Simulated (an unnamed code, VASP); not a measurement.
## Cross-check of Os between VASP and the unnamed code

Wanted: the spread between two codes on one cell, functional and k mesh. Of the first pair: The structure shown is the end of the unnamed-code relaxation below.

Main program and level: unnamed code; plane waves, with VASP 6.6.1 beside it; PBEsol.

## Step 1: The structure

It takes space group P6_3/mmc (No. 194, hexagonal). The conventional cell has a = 2.727 Å, b = 2.727 Å, c = 4.313 Å, α = 90.00°, β = 90.00°, γ = 120.00°. Nearest to Os lie 12 Os at 2.67 to 2.73 Å.

## Step 2: unnamed code: relaxation, PBEsol

The unnamed code runs on its PAW soft_1 files.

This run makes the geometry at which the two programs are then compared.

input.yaml reads:

```yaml
crystal:
  lattice:
    - [2.72736, 0.0, 0.0]
    - [-1.36368, 2.3619630453, 0.0]
    - [0.0, 0.0, 4.312653]
  atoms:
    - { symbol: Os, position: [0.3333333, 0.6666667, 0.75] }
    - { symbol: Os, position: [0.6666667, 0.3333333, 0.25] }
kpoints:
  mp_grid: { grid: [18, 18, 10] }
scf:
  occupations: { method: fermi_dirac, width: 0.05 }
hamiltonian:
  xc: pbesol
  pseudopotentials: { kind: paw, paw: { folder: soft_1 }, xc_functional: pbe }
basis:
  ecutwfc: 600
output:
  forces: true
  stress: true
relax:
  f_tol: 0.005
  max_steps: 70
  cell: { stress_tol: 0.02, p_target: 0, fix: [a, b, alpha, beta, gamma] }
```

Started as:

```console
dft run input.yaml --threads 4 --pin off --max-ram 10240MiB --backend cpu --events-out ev --progress --plain --runs-dir out
```

Numbers of over 12 decimals in the logs are rounded to 6 here.

Log:

```text
Engine: dft, aarch64-unknown-linux-gnu
Pseudopotentials: kind: paw
Pseudopotential: Os, paw, valence charge 16, recommended cutoff 420 eV (normal), soft_1/Os.paw
Functional definition: PBEsol
  exchange = pbesol_x
  correlation = pbesol_c
Crystal: 2 atoms, lattice volume = 27.782 Å³
Basis set: ecut = 600 eV, 965 PW (Γ), exchange–correlation on 48×48×72 points (8 copies of the dense FFT grid, shifted against one another)
Bands: 20, of which v1, the nominal top of the filled ones, is band 16 counted from 1 (15 counted from 0)
Symmetry: 24 space group operations
Space group: P63/mmc (ITA 194), of the structure as read, at distance tolerance 3.0e-5 Å
k-points: 222 of 3240
Non-local potential: Os, projectors of the file, l = 0: 3, l = 1: 2, l = 2: 2, l = 3: 1
PAW form: soft (Blöchl's): semilocal exchange-correlation on the pseudo side does not see the compensation charge
PAW frozen core: Os, regenerated for the run's functional, and the local potential with it (the file was generated under x = pbe(κ = 0.804, μ = 0.219515), c = pbe(β = 0.066725))
PAW one-centre angular grid: Os, 590 points (default); XC on 64 Gauss nodes
Initial density: superposition of atomic densities (chi_scale 0.1, normalization cell)
Initial wavefunctions: pseudopotential atomic-orbital guess
Functional: x = pbesol(κ = 0.804, μ = 0.123457), c = pbesol(β = 0.046)
SCF iter   1: F=—  HF=-22505.021833 eV  |F-HF|=—  |Δ(HF+E_count)|=         —  Δρ=6.34e-2  dr2=9.54e-1  ethr=3.10e-3  ⟨swp⟩=5.5  Hψ=18118  notcnv=0
preconditioner: auto → none  [metal: Δε(μ)=0.014 eV  Ē_g=7.160 eV  σ=0.050 eV  W_gap=0.07  n_scr=8 (ndim 8)  ℏωp=28.2 eV  f_vac=0.000  D(μ)=1.46/eV (n_scr^D=22)  sad-step TF]
SCF iter   2: F=—  HF=-22504.766057 eV  |F-HF|=—  |Δ(HF+E_count)|=   2.56e-1  Δρ=3.62e-2  dr2=2.97e-1  ethr=2.98e-3  ⟨swp⟩=2.0  Hψ=7014  notcnv=0  defer=22
SCF iter   3: F=—  HF=-22504.663675 eV  |F-HF|=—  |Δ(HF+E_count)|=   1.02e-1  Δρ=1.83e-3  dr2=3.48e-4  ethr=9.27e-4  ⟨swp⟩=2.0  Hψ=7029  notcnv=0  defer=22
SCF iter   4: F=—  HF=-22504.663605 eV  |F-HF|=—  |Δ(HF+E_count)|=   7.04e-5  Δρ=2.55e-4  dr2=1.14e-5  ethr=1.09e-6  ⟨swp⟩=2.0  Hψ=7938  notcnv=0  defer=22
SCF iter   5: F=—  HF=-22504.663616 eV  |F-HF|=—  |Δ(HF+E_count)|=   1.11e-5  Δρ=5.48e-5  dr2=3.04e-7  ethr=3.57e-8  ⟨swp⟩=2.5  Hψ=7298  notcnv=0  defer=22
SCF iter   6: F=-22504.663616 eV  HF=-22504.663616 eV  |F-HF|=1.70e-8  |Δ(HF+E_count)|=   1.22e-7  Δρ=1.30e-5  dr2=3.16e-8  ethr=3.13e-10  ⟨swp⟩=4.1  Hψ=16132  notcnv=0
SCF 1 converged in 6 iterations: F = -22504.663616 eV  dr2 = 3.16e-8
  greatest PAW one-centre occupation: 1.000 electrons in one spin orbital (limit 2), on the Os atom at site 1 (counted from 0), in its partial waves of l = 0
relax step   1: F+E_penalty+E_count = -22504.66361609 eV  Δ(F+E_penalty+E_count) = +0.000e0 eV  max|allowed force component| = 6.014e-17 eV/Å  Δτ_max = 0.0000 Å  P = -0.000 GPa  Ω = 27.782 Å³  fix = [a, b, alpha, beta, gamma]  reactions: a +0.001, b +0.001 GPa  (6 SCF iters, dr2 threshold 1.00e-7 eV, accepted)
Initial density: handed on by an earlier stage of this run
Initial wavefunctions: pseudopotential atomic-orbital guess (no wavefunctions were taken with the density)
iter 1 solved again at ethr=1.50e-8 eV; its pass at ethr=3.10e-3 eV (dr2=4.80e-6 eV) is discarded
SCF iter   1: F=—  HF=-22504.663598 eV  |F-HF|=—  |Δ(HF+E_count)|=         —  Δρ=1.28e-5  dr2=3.01e-8  ethr=1.50e-8  ⟨swp⟩=3.7  Hψ=32269  notcnv=0
preconditioner: auto → none  [metal: Δε(μ)=0.018 eV  Ē_g=6.933 eV  σ=0.050 eV  W_gap=0.09  n_scr=8 (ndim 8)  ℏωp=28.2 eV  f_vac=0.000  D(μ)=1.44/eV (n_scr^D=22)]
SCF iter   2: F=—  HF=-22504.663616 eV  |F-HF|=—  |Δ(HF+E_count)|=   1.79e-5  Δρ=3.74e-6  dr2=1.47e-9  ethr=9.41e-11  ⟨swp⟩=2.7  Hψ=8005  notcnv=0
SCF iter   3: F=—  HF=-22504.663616 eV  |F-HF|=—  |Δ(HF+E_count)|=  9.50e-10  Δρ=9.47e-7  dr2=3.83e-11  ethr=4.61e-12  ⟨swp⟩=2.9  Hψ=8457  notcnv=0
iter 4 did not close the SCF: its close was put off for the readings that it lacked (scf_convergence_deferred on its scf_iter line)
SCF iter   4: F=-22504.663616 eV  HF=-22504.663616 eV  |F-HF|=3.64e-12  |Δ(HF+E_count)|=  1.64e-10  Δρ=5.83e-8  dr2=2.55e-13  ethr=1.00e-12  ⟨swp⟩=1.0  Hψ=4440  notcnv=0
iter 5 did not close the SCF: its close was put off for the readings that it lacked (scf_convergence_deferred on its scf_iter line)
SCF iter   5: F=-22504.663616 eV  HF=-22504.663616 eV  |F-HF|=3.64e-12  |Δ(HF+E_count)|=  1.09e-11  Δρ=5.74e-9  dr2=4.60e-15  ethr=1.00e-12  ⟨swp⟩=1.0  Hψ=4440  notcnv=0
iter 6 did not close the SCF: its close was put off for the readings that it lacked (scf_convergence_deferred on its scf_iter line)
SCF iter   6: F=-22504.663616 eV  HF=-22504.663616 eV  |F-HF|=3.64e-12  |Δ(HF+E_count)|=  3.64e-12  Δρ=1.61e-9  dr2=2.70e-16  ethr=1.00e-12  ⟨swp⟩=1.0  Hψ=4440  notcnv=0
iter 7 did not close the SCF: its close was put off for the readings that it lacked (scf_convergence_deferred on its scf_iter line)
SCF iter   7: F=-22504.663616 eV  HF=-22504.663616 eV  |F-HF|=1.09e-11  |Δ(HF+E_count)|=  1.46e-11  Δρ=2.96e-10  dr2=1.34e-17  ethr=1.00e-12  ⟨swp⟩=1.0  Hψ=4440  notcnv=0
SCF iter   8: F=-22504.663616 eV  HF=-22504.663616 eV  |F-HF|=0.00e0  |Δ(HF+E_count)|=  1.09e-11  Δρ=5.33e-11  dr2=2.59e-19  ethr=1.00e-12  ⟨swp⟩=1.4  Hψ=10054  notcnv=0
SCF 2 converged in 8 iterations: F = -22504.663616 eV  dr2 = 2.59e-19
relax step   2: F+E_penalty+E_count = -22504.66361610 eV  Δ(F+E_penalty+E_count) = -1.018e-8 eV  max|allowed force component| = 6.476e-17 eV/Å  Δτ_max = 0.0000 Å  P = +0.000 GPa  Ω = 27.782 Å³  fix = [a, b, alpha, beta, gamma]  reactions: a +0.001, b +0.001 GPa  stress off target by 4.64e-4 GPa on what of the cell is left free  SCF on the basis re-selected at this cell (its energy is not comparable with the rows above)  (8 SCF iters)
basis re-selected at this cell: Δ(F+E_penalty+E_count) = -1.018e-8 eV, ΔP = +0.000 GPa vs the last step (what re-selecting the basis moved, of the pressure what is left beyond the Pulay correction that the steps carried, after the strain that the cell walked since its last selection, with what the two solves' SCF thresholds leave and, on support functions, any second-order correction that the steps lacked; it is no m [...]
SCF converged after 8 iterations
Free energy (F): -22504.663616 eV
Harris-Foulkes:  -22504.663616 eV  (|F-HF|=0.00e0)
Internal energy: -22504.652011 eV  (E = F + TS)
E sigma→0 (E₀):  -22504.657814 eV
Entropy (-TS):   -0.011605 eV (-5.802 meV/atom)
Fermi energy:    26.052754 eV
--- Per-component energies (eV) ---
  E_band       = -129.384812
  E_kinetic    = 985.226929
  E_local      = -1813.538955  (includes V_loc(G=0)·N_el)
  E_nonlocal   = 398.121644
  E_hartree    = 648.820352
  E_xc         = -465.842098
  E_vxc        = -492.827874  (∫ρ·V_xc dr)
  E_paw        = -17829.636273  (= ΣΔE_a)
  E_vpaw       = -504.007504  (= ΣTr[D̂ρ^β])
  E_aug_tail   = 0.000244  (compensation charges beyond the density's cutoff)
  E_ewald      = -4428.299851
  E_core_change = 0.495995  (= ΣΔE_core)
  E_smearing   = -0.011605  (= −TS)
  E_closure    = 0.000000  (closes the sum)
  Σ components = -22504.663616   (vs F -22504.663616, Δ=0.00e0)
--- Forces (eV/Å), atoms counted from 1 ---
  atom   1  Os     0.00000000     0.00000000     0.00000000
  atom   2  Os     0.00000000    -0.00000000     0.00000000
  max |Σ_I F_I| component: 1.85e-17 eV/Å
--- Stress (GPa, compression-positive) ---
        0.000821      -0.000000       0.000000
        0.000000       0.000821       0.000000
        0.000000       0.000000      -0.000464
  P = ⅓ Tr σ = 0.0004 GPa (0.004 kbar)
--- Relaxed structure (1 steps of the walk, 1 accepted, 1 SCFs on fresh bases) ---
  F+E_penalty+E_count = -22504.66361610 eV   max|allowed force component| = 6.476e-17 eV/Å   (the final SCF, on the basis selected at the relaxed cell)
  cell:  # Å, volume = 27.7818 Å³
    - [2.727360, 0.0, 0.0]
    - [-1.363680, 2.361963, 0.0]
    - [0.0, 0.0, 4.312653]
  atoms:
    - { symbol: Os, position: [0.333333, 0.666667, 0.750000] }
    - { symbol: Os, position: [0.666667, 0.333333, 0.25] }
```

Wall time 7.9 s (4 threads of Arm Neoverse N1, shared host); peak memory 0.46 GiB.

## Step 3: VASP: single point, PBEsol, pair 1

The same cell, functional, mesh and smearing now go to VASP, with its own data sets.

Lines of VASP's logs that name or quote its potential files are left out.

INCAR reads:

```
SYSTEM = Os
PREC = Accurate
ENCUT = 600
EDIFF = 1E-06
NELM = 120
ISMEAR = -1
SIGMA = 0.05
LREAL = .FALSE.
ALGO = Normal
GGA = PS
NBANDS = 14
LASPH = .TRUE.
LORBIT = 11
LWAVE = .FALSE.
LCHARG = .FALSE.
ISIF = 2
GGA_COMPAT = .FALSE.
KPAR = 2
```

POSCAR reads:

```
Os
1.0
    2.7273600000      0.0000000000      0.0000000000
   -1.3636800000      2.3619630453      0.0000000000
    0.0000000000      0.0000000000      4.3126530000
Os
2
Direct
    0.3333333334      0.6666666668      0.7500000000
    0.6666666668      0.3333333334      0.2500000000
```

KPOINTS reads:

```
Automatic mesh
0
Gamma
18 18 10
0 0 0
```

The projector-augmented-wave data sets are Os (PBE family, release 64).

Started as:

```console
mpirun -np 2 vasp_std
```

Log:

```text
[banner, memory and clock lines left out]
running    2 mpi-ranks, on    1 nodes
 distrk:  each k-point on    1 cores,    2 groups
 distr:  one band on    1 cores,    1 groups

 POSCAR found type information on POSCAR Os
 POSCAR found :  1 types and       2 ions
|                                                                             |
|               ----> ADVICE to this user running VASP <----                  |
|                                                                             |
|     You enforced a specific xc type in the INCAR file but a different       |
|     [... a line on the potential file left out ...]
|     I HOPE YOU KNOW WHAT YOU ARE DOING!                                     |
|                                                                             |

 LDA part: xc-table for (Slater+PW92), standard interpolation
 POSCAR, INCAR and KPOINTS ok, starting setup
 FFT: planning ... GRIDC
 FFT: planning ... GRID_SOFT
 FFT: planning ... GRID
 WAVECAR not read
 entering main loop
       N       E                     dE             d eps       ncg     rms          rms(c)
DAV:   1     0.116197071934E+03    0.11620E+03   -0.81924E+03  6216   0.124E+03
DAV:   2    -0.195517173781E+02   -0.13575E+03   -0.11973E+03  6350   0.367E+02
DAV:   3    -0.259535143748E+02   -0.64018E+01   -0.60532E+01  8106   0.695E+01
DAV:   4    -0.260293082868E+02   -0.75794E-01   -0.75230E-01  6864   0.779E+00
DAV:   5    -0.260297677692E+02   -0.45948E-03   -0.45927E-03  8010   0.537E-01    0.245E+01
DAV:   6    -0.248426756521E+02    0.11871E+01   -0.10970E+00  7746   0.921E+00    0.110E+01
DAV:   7    -0.244981931350E+02    0.34448E+00   -0.72773E-01  7856   0.740E+00    0.546E-01
DAV:   8    -0.244916783976E+02    0.65147E-02   -0.68273E-03  6348   0.660E-01    0.338E-01
DAV:   9    -0.244887922943E+02    0.28861E-02   -0.16735E-03  7356   0.454E-01    0.548E-02
DAV:  10    -0.244888158481E+02   -0.23554E-04   -0.63872E-05  7896   0.745E-02    0.102E-02
DAV:  11    -0.244887925395E+02    0.23309E-04   -0.53651E-06  6876   0.256E-02    0.127E-03
DAV:  12    -0.244887919556E+02    0.58395E-06   -0.11346E-07  3840   0.355E-03
   1 F= -.24488792E+02 E0= -.24482996E+02  d E =-.115915E-01
```

OUTCAR, selected parts (step 3):

```text
ion  position               nearest neighbor table
   1  0.333  0.667  0.750-   2 2.67   2 2.67   2 2.67   2 2.67   2 2.67   2 2.67
   2  0.667  0.333  0.250-   1 2.67   1 2.67   1 2.67   1 2.67   1 2.67   1 2.67

  LATTYP: Found a hexagonal cell.
 ALAT       =     2.7273600000
 C/A-ratio  =     1.5812554998

 Subroutine GETGRP returns: Found 24 space group operations
 (whereof 12 operations were pure point group operations)

The static configuration has the point symmetry D_3d.
 The point group associated with its full space group is D_6h.

 Found    222 irreducible k-points:

   k-points           NKPTS =    222   k-points in BZ     NKDIM =    222   number of bands    NBANDS=     14

   dimension x,y,z NGX =    24 NGY =   24 NGZ =   36
   dimension x,y,z NGXF=    48 NGYF=   48 NGZF=   72

   ENCUT  =  600.0 eV  44.10 Ry    6.64 a.u.   5.45  5.45  8.61*2*pi/ulx,y,z

   NELECT =      16.0000    total number of electrons

 k-points in reciprocal lattice and weights: Automatic mesh
   0.00000000  0.00000000  0.00000000       0.000
   0.05555556  0.00000000  0.00000000       0.002
   0.11111111  0.00000000  0.00000000       0.002
   0.16666667  0.00000000  0.00000000       0.002
   0.22222222  0.00000000  0.00000000       0.002
   0.27777778  0.00000000  0.00000000       0.002
   0.33333333 -0.00000000  0.00000000       0.002
   0.38888889  0.00000000  0.00000000       0.002
   0.44444444  0.00000000  0.00000000       0.002
[...]
0.33333333  0.27777778  0.50000000       0.004
   0.33333333  0.33333333  0.50000000       0.001

 average (electrostatic) potential at core
       1 -42.9953       2 -42.9953

 E-fermi :   9.4144

 k-point     1 :       0.0000    0.0000    0.0000
  band No.  band energies     occupation
    ...
      6       7.1661      2.00000
      7       7.1661      2.00000
      8       7.8413      2.00000
      9       7.8413      2.00000
     10       9.4007      1.13695
     11      11.1259      0.00000
     12      11.1259      0.00000
     13      18.5295      0.00000
     14      23.4505      0.00000

 k-point     2 :       0.0556    0.0000    0.0000
  band No.  band energies     occupation
    ...
      6       7.0883      2.00000
      7       7.2707      2.00000
      8       7.6869      2.00000
      9       7.7492      2.00000
     10       8.8013      1.99999
     11      11.1905      0.00000
     12      11.9114      0.00000
     13      18.5211      0.00000
     14      23.7160      0.00000

 k-point     3 :       0.1111    0.0000    0.0000
  band No.  band energies     occupation
    ...
      6       7.0636      2.00000
      7       7.2196      2.00000
      8       7.5054      2.00000
      9       7.5796      2.00000
     10       8.1676      2.00000
     11      11.3541      0.00000
     12      13.2714      0.00000
     13      18.4754      0.00000
     14      24.4399      0.00000

  Total        0.1198709      0.1198709      0.1047798     -0.0000000      0.0000000      0.0000000
  in kB        6.9129612      6.9129612      6.0426569     -0.0000000      0.0000000      0.0000000
  external PRESSURE =       6.6228598 kB  Pullay stress =       0.0000000 kB

  energy-cutoff  :      600.00
  volume of cell :       27.78
      direct lattice vectors                 reciprocal lattice vectors
     2.727360000  0.000000000  0.000000000     0.366654934  0.211688325  0.000000000
    -1.363680000  2.361963045  0.000000000     0.000000000  0.423376649  0.000000000
     0.000000000  0.000000000  4.312653000     0.000000000  0.000000000  0.231875831

 POSITION                                       TOTAL-FORCE (eV/Angst)
 -----------------------------------------------------------------------------------
      0.00000      1.57464      3.23449         0.000000     -0.000000      0.000000
      1.36368      0.78732      1.07816        -0.000000      0.000000      0.000000
 -----------------------------------------------------------------------------------
    total drift:                               -0.000000     -0.000000      0.000000

  FREE ENERGIE OF THE ION-ELECTRON SYSTEM (eV)
  ---------------------------------------------------
  free  energy   TOTEN  =       -24.4887919556 eV

  energy  without entropy=      -24.4772004287  energy(sigma->0) =      -24.48299619

 total charge
# of ion       s       p       d       tot
------------------------------------------
    1        0.666   0.800   6.038   7.504
    2        0.666   0.800   6.038   7.504
--------------------------------------------------
tot          1.331   1.600  12.076  15.007

[... 3 further parts left out ...]
```

The run ends at a pressure of 0.66 GPa.

## Step 4: Side by side

Known differences besides the potentials themselves: the data sets hold 32 valence electrons in the unnamed code (on its PAW soft_1 files) and 16 in VASP; the unnamed code makes its cores anew for this functional, VASP keeps those of its PBE data sets; the unnamed code's pressure holds a Pulay correction, VASP's none. Total energies have different zeros and are not compared.

The two programs side by side:

| quantity | unnamed code | VASP | difference |
| --- | --- | --- | --- |
| pressure (GPa) | 0.00 | 0.66 | -0.66 |

## Step 5: unnamed code: relaxation, PBEsol

This run makes the geometry at which the two programs are then compared. The cell compared in this pair holds 26.97 Å³, against 27.78 Å³ for the pair before.

The structure compared here is the end of the unnamed-code relaxation.

input.yaml, as its differences from that of step 2:

```diff
@@ -2,5 +2,5 @@
   lattice:
-    - [2.72736, 0.0, 0.0]
-    - [-1.36368, 2.3619630453, 0.0]
-    - [0.0, 0.0, 4.312653]
+    - [2.6728128, 0.0, 0.0]
+    - [-1.3364064, 2.3147237844, 0.0]
+    - [0.0, 0.0, 4.364404836]
   atoms:
```

Started as:

```console
dft run input.yaml --threads 4 --pin off --max-ram 10240MiB --backend cpu --events-out ev --progress --plain --runs-dir out
```

Log:

```text
[...]
Crystal: 2 atoms, lattice volume = 27.002 Å³
Basis set: ecut = 600 eV, 917 PW (Γ), exchange–correlation on 48×48×72 points (8 copies of the dense FFT grid, shifted against one another)
Bands: 20, of which v1, the nominal top of the filled ones, is band 16 counted from 1 (15 counted from 0)
Symmetry: 24 space group operations
[...]
k-points: 222 of 3240
[...]
0.000000      20.435886       0.000000
        0.000000       0.000000      -0.007737
  P = ⅓ Tr σ = 13.6213 GPa (136.213 kbar)
--- Relaxed structure (3 steps of the walk, 2 accepted, 1 SCFs on fresh bases) ---
[...]
cell:  # Å, volume = 26.9693 Å³
    - [2.672813, 0, 0.0]
    - [-1.336406, 2.314724, 0.0]
    - [0.0, 0.0, 4.359151]
  atoms:
    - { symbol: Os, position: [0.333333, 0.666667, 0.750000] }
    - { symbol: Os, position: [0.666667, 0.333333, 0.25] }
[key lines of the parts left out:]
SCF converged after 8 iterations
Free energy (F): -22504.596589 eV
Fermi energy:    26.983080 eV
```

Elapsed: 14 s, on 4 threads of Arm Neoverse N1, shared host; peak memory 0.46 GiB.

## Step 6: VASP: single point, PBEsol, pair 2

The same cell, functional, mesh and smearing now go to VASP, with its own data sets.

INCAR is that of step 3.

POSCAR reads:

```
Os
1.0
    2.6728128000      0.0000000000      0.0000000000
   -1.3364064000      2.3147237844      0.0000000000
    0.0000000000      0.0000000000      4.3591508190
Os
2
Direct
    0.3333333334      0.6666666668      0.7500000000
    0.6666666668      0.3333333334      0.2500000000
```

KPOINTS is that of step 3.

Started as:

```console
mpirun -np 2 vasp_std
```

Log:

```text
[banner, memory and clock lines left out]
running    2 mpi-ranks, on    1 nodes
[...]
[... a notice as in an earlier step ...]

 LDA part: xc-table for (Slater+PW92), standard interpolation
 POSCAR, INCAR and KPOINTS ok, starting setup
[...]
entering main loop
       N       E                     dE             d eps       ncg     rms          rms(c)
DAV:   1     0.118527319726E+03    0.11853E+03   -0.81885E+03  6216   0.124E+03
DAV:   2    -0.195224075534E+02   -0.13805E+03   -0.12180E+03  6318   0.373E+02
DAV:   3    -0.258370929880E+02   -0.63147E+01   -0.59820E+01  8232   0.698E+01
DAV:   4    -0.259046620665E+02   -0.67569E-01   -0.67359E-01  6758   0.745E+00
[...]
DAV:  10    -0.244169832584E+02   -0.21270E-04   -0.63050E-05  7938   0.722E-02    0.832E-03
DAV:  11    -0.244169597769E+02    0.23482E-04   -0.54697E-06  6900   0.272E-02    0.118E-03
DAV:  12    -0.244169591708E+02    0.60603E-06   -0.10123E-07  3876   0.322E-03
   1 F= -.24416959E+02 E0= -.24412618E+02  d E =-.868275E-02
```

From OUTCAR (step 6):

```text
  Total        3.6311455      3.6311455      0.1855783      0.0000000      0.0000000      0.0000000
  in kB      215.7171263    215.7171263     11.0247327      0.0000000      0.0000000      0.0000000
  external PRESSURE =     147.4863285 kB  Pullay stress =       0.0000000 kB

 POSITION                                       TOTAL-FORCE (eV/Angst)
 -----------------------------------------------------------------------------------
      0.00000      1.54315      3.26936         0.000000      0.000000      0.000000
      1.33641      0.77157      1.08979        -0.000000     -0.000000      0.000000
 -----------------------------------------------------------------------------------
    total drift:                               -0.000000     -0.000000      0.000000

  FREE ENERGIE OF THE ION-ELECTRON SYSTEM (eV)
  ---------------------------------------------------
  free  energy   TOTEN  =       -24.4169591708 eV

  energy  without entropy=      -24.4082764258  energy(sigma->0) =      -24.41261780

[... 1 part as in an earlier step ...]

[... 2 further parts left out ...]
[key lines of the parts left out:]
E-fermi :   9.8644
```

The run ends at a pressure of 14.75 GPa.

[end of part 1 of 2]

[Lines on the potential files, build, host, timing and source positions are cut from VASP's logs without a mark.]

[Logs are printed without paths, hosts, clocks, repeated set-up lines and the standing remarks that a program may print on its own settings, such as how far it seeks lower states.]

[Hosts, paths, dates, database ids (printed as entryN), source tags and the programs' standing remarks are cut or masked in the printed files.]

[VASP runs that did not converge can be left out without a line of their own.]
